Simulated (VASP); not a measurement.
# HoO (Pm-3m) in VASP: further runs, part 2 of 2

VASP 6.6.1. The steps go on from the part before.

### 5 Single point, PBE+U, collinear spin, random start

The input, INCAR:

```
PREC = Accurate
ENCUT = 520
EDIFF = 1E-6
ISMEAR = 0
SIGMA = 0.05
LREAL = F
LASPH = T
NELM = 120
ALGO = Normal
ISIF = 2
LWAVE = F
LCHARG = F
ISPIN = 2
MAGMOM = 1.85 0
LORBIT = 11
LMAXMIX = 6
LDAU = T
LDAUTYPE = 2
LDAUL = 3 -1
LDAUU = 4 0
LDAUJ = 0 0
LDAUPRINT = 1
GGA = PE
NBANDS = 24
```

The input, KPOINTS:

```
regular mesh
0
Gamma
  7 7 7
```

The input, POSCAR:

```
HoO
1.0
    2.7574736800      0.0000000000      0.0000000000
    0.0000000000      2.7574736800      0.0000000000
    0.0000000000      0.0000000000      2.7574736800
Ho O
1 1
Direct
    0.0000000000      0.0000000000      0.0000000000
    0.5000000000      0.5000000000      0.5000000000
```

Potentials or basis: VASP PAW PBE potentials, release 64 (Ho, O).

The run is started by

```console
cat potpaw_PBE.64/Ho/POTCAR potpaw_PBE.64/O/POTCAR > POTCAR
mpirun -np 1 vasp_std > vasp.out
```

OUTCAR:

```text
PREC = Accurate
   ENCUT = 520
   EDIFF = 1E-6
   ISMEAR = 0
   LREAL = F
   LASPH = T
   NELM = 120
   ISIF = 2
   ISPIN = 2
   LORBIT = 11
   GGA = PE

 ion  position               nearest neighbor table
   1  0.000  0.000  0.000-   2 2.39   2 2.39   2 2.39   2 2.39   2 2.39   2 2.39   2 2.39   2 2.39

   2  0.500  0.500  0.500-   1 2.39   1 2.39   1 2.39   1 2.39   1 2.39   1 2.39   1 2.39   1 2.39

  LATTYP: Found a simple cubic cell.
 ALAT       =     2.7574736800

  Lattice vectors:

 A1 = (   2.7574736800,   0.0000000000,   0.0000000000)
 A2 = (   0.0000000000,   2.7574736800,   0.0000000000)
 A3 = (   0.0000000000,   0.0000000000,   2.7574736800)

Analysis of symmetry for initial positions (statically):
=====================================================================
 Subroutine PRICEL returns:
 Original cell was already a primitive cell.

[... 782 lines left out ...]
      4     -13.3125      1.00000
      5     -13.2912      1.00000
      6       3.3721      1.00000
[... 529 lines left out ...]
     23      25.5609      0.00000
     24      33.8435      0.00000

------------------------ aborting loop because EDIFF is reached ----------------------------------------

  FORCE on cell =-STRESS in cart. coord.  units (eV):
  Direction    XX          YY          ZZ          XY          YZ          ZX
  --------------------------------------------------------------------------------------
  -------------------------------------------------------------------------------------
  Total        7.3348581      7.3348581      7.3348581      0.0000000      0.0000000      0.0000000
  in kB      560.4903947    560.4903947    560.4903947      0.0000000      0.0000000      0.0000000
  external PRESSURE =     560.4903947 kB  Pullay stress =       0.0000000 kB

 VOLUME and BASIS-vectors are now :
 -----------------------------------------------------------------------------
  energy-cutoff  :      520.00
  volume of cell :       20.97
      direct lattice vectors                 reciprocal lattice vectors
     2.757473680  0.000000000  0.000000000     0.362650787  0.000000000  0.000000000
     0.000000000  2.757473680  0.000000000     0.000000000  0.362650787  0.000000000
     0.000000000  0.000000000  2.757473680     0.000000000  0.000000000  0.362650787

 POSITION                                       TOTAL-FORCE (eV/Angst)
 -----------------------------------------------------------------------------------
      0.00000      0.00000      0.00000         0.000000      0.000000      0.000000
      1.37874      1.37874      1.37874         0.000000      0.000000      0.000000
 -----------------------------------------------------------------------------------
    total drift:                                0.000000      0.000000     -0.000000

  FREE ENERGIE OF THE ION-ELECTRON SYSTEM (eV)
  ---------------------------------------------------
  free  energy   TOTEN  =       -14.2931391573 eV

  energy  without entropy=      -14.2905767697  energy(sigma->0) =      -14.29185796

 total charge

# of ion       s       p       d       f       tot
--------------------------------------------------
    1        2.061   5.814   0.605  10.605  19.085
    2        1.559   3.541   0.000   0.000   5.100
--------------------------------------------------
tot          3.620   9.355   0.605  10.605  24.185

 magnetization (x)

# of ion       s       p       d       f       tot
--------------------------------------------------
    1       -0.001  -0.030  -0.027   3.197   3.140
    2       -0.002  -0.001   0.000   0.000  -0.002
--------------------------------------------------
tot         -0.002  -0.030  -0.027   3.197   3.137
```

OSZICAR:

```text
N       E                     dE             d eps       ncg     rms          rms(c)
DAV:   1     0.146799841969E+03    0.14680E+03   -0.97036E+03  2664   0.615E+03
DAV:   2     0.451835820076E+01   -0.14228E+03   -0.12866E+03  2568   0.577E+02
DAV:   3    -0.774606557447E+01   -0.12264E+02   -0.11995E+02  2376   0.105E+02
[... 22 lines left out ...]
DAV:  26    -0.142927889650E+02   -0.12879E-03   -0.15212E-04  2648   0.184E-01    0.158E-01
DAV:  27    -0.142930762316E+02   -0.28727E-03   -0.59410E-05  3088   0.451E-01    0.850E-02
DAV:  28    -0.142931143307E+02   -0.38099E-04   -0.62485E-06  2480   0.120E-01    0.380E-02
DAV:  29    -0.142931368983E+02   -0.22568E-04   -0.10543E-05  2336   0.144E-01    0.148E-02
DAV:  30    -0.142931387251E+02   -0.18268E-05   -0.13010E-06  1512   0.339E-02    0.111E-02
DAV:  31    -0.142931391573E+02   -0.43225E-06   -0.60581E-07  1344   0.190E-02
   1 F= -.14293139E+02 E0= -.14291858E+02  d E =-.256239E-02  mag=     3.1833
```

Wall time 36 s (1 thread of AMD EPYC 9R45 (Zen 5), shared host); peak memory 0.14 GiB.

Results:

| Item | Value |
| --- | --- |
| Free energy | -14.2931 eV |
| Pressure | 56.0 GPa |
| Band gap on the k mesh | none (metal or under the smearing width) |
| Net moment | 3.18 μB per cell |
| Site moments | Ho +3.14; O -0.00 μB |
| Valence electrons inside the program's atomic spheres | Ho 19.09; O 5.10 |

Eigenvalues of the final occupation matrices:
```
    site  spin  trace                         eigenvalues
site 1 f     1   6.91  0.98 0.98 0.98 0.99 0.99 0.99 1.00
site 1 f     2   3.71  0.01 0.01 0.01 0.90 0.90 0.90 1.00
```

Caveat: the magnetic or orbital state may not be the lowest; the pressure on the cell as given is tens of GPa; spin-orbit coupling is left out, which moves the levels of the heavy elements.

### 6 Single point, PBE+U, collinear spin, ferromagnetic start

The input, INCAR:

```
PREC = Accurate ; ENCUT = 520
EDIFF = 1E-6 ; ISMEAR = 0
SIGMA = 0.05 ; LREAL = F
LASPH = T ; NELM = 150
ALGO = Normal ; ISIF = 2
LWAVE = F ; LCHARG = T
ISPIN = 2 ; MAGMOM = 4 0
LORBIT = 11 ; NUPDOWN = 4
LMAXMIX = 6 ; LDAU = T
LDAUTYPE = 2 ; LDAUL = 3 -1
LDAUU = 4 0 ; LDAUJ = 0 0
LDAUPRINT = 1 ; GGA = PE
LELF = T ; LVHAR = T
```

KPOINTS is that of step 5.

POSCAR is that of step 5.

Potentials or basis: VASP PAW PBE potentials, release 64 (Ho, O).

The run is started by

```console
cat potpaw_PBE.64/Ho/POTCAR potpaw_PBE.64/O/POTCAR > POTCAR
mpirun -np 1 vasp_std > vasp.out
```

Run time: 25 s. Hardware: 1 thread of AMD EPYC 9R45 (Zen 5), shared host; peak memory 0.14 GiB.

Results (log left out):

```
Free energy                                           : -13.9427 eV
Pressure                                              : 54.7 GPa
Net moment                                            : 4.00 μB per cell
Site moments                                          : Ho +3.79; O +0.01 μB
Valence electrons inside the program's atomic spheres : Ho 19.01; O 5.09
```

Eigenvalues of the final occupation matrices:
```csv
site,spin,trace,eigenvalues
site 1 f,1,6.95,0.99 0.99 0.99 0.99 0.99 0.99 1.00
site 1 f,2,3.43,0.01 0.01 0.01 0.49 0.97 0.97 0.97
```

Caveat: the magnetic or orbital state may not be the lowest; the pressure on the cell as given is tens of GPa; spin-orbit coupling is left out, which moves the levels of the heavy elements; the total moment is fixed, so each spin has its own Fermi level. The state reached can hang on the start; a lower one may exist.

### 7 Summary

| spin | fixed moment (μB) | k mesh | supercell matrix | gap on the mesh (eV) | pressure (GPa) | moment (μB) |
| --- | --- | --- | --- | --- | --- | --- |
| collinear, ferromagnetic start | - | 7 × 7 × 7 | - | none | 55.9 | 3.18 |
| collinear, antiferromagnetic start | - | 6 × 6 × 6 | [0, 1, 1, 1, 0, 1, 1, 1, 0] | none | 56.0 | 0.00 |
| collinear, zero start | - | 7 × 7 × 7 | - | none | 48.0 | 0.00 |
| collinear, random start | - | 7 × 7 × 7 | - | none | 56.0 | 3.18 |
| collinear, ferromagnetic start | 4 | 7 × 7 × 7 | - | - | 54.7 | 4.00 |

Alike in all rows: task single point; level PBE+U; potentials or basis VASP PAW PBE potentials, release 64 (Ho, O); Ho f U = 4 eV; cell as given; cutoff (eV) 520; smearing gaussian 0.05 eV.

Every run on the cell as given and a fine mesh finds a metal.

Caveats: the magnetic or orbital state may not be the lowest; the pressure on the cell as given is tens of GPa; spin-orbit coupling is left out, which moves the levels of the heavy elements; the total moment is fixed, so each spin has its own Fermi level (some runs).

Absolute energies hang on the potentials; compare differences alone.
